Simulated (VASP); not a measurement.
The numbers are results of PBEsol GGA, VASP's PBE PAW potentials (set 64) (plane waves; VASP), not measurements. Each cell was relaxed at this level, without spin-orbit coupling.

Task: Which of these comes out without a gap?
(A) Rb, Im-3m (229)
(B) Li2Se, Fm-3m (225)
(C) BeSe, F-43m (216)
(D) HgBr2, Cmc2_1 (36)

Result: A, Rb, Im-3m (229). The others have gaps of 2.46 eV (BeSe, F-43m (216)), 2.81 eV (Li2Se, Fm-3m (225)), 2.10 eV (HgBr2, Cmc2_1 (36)).
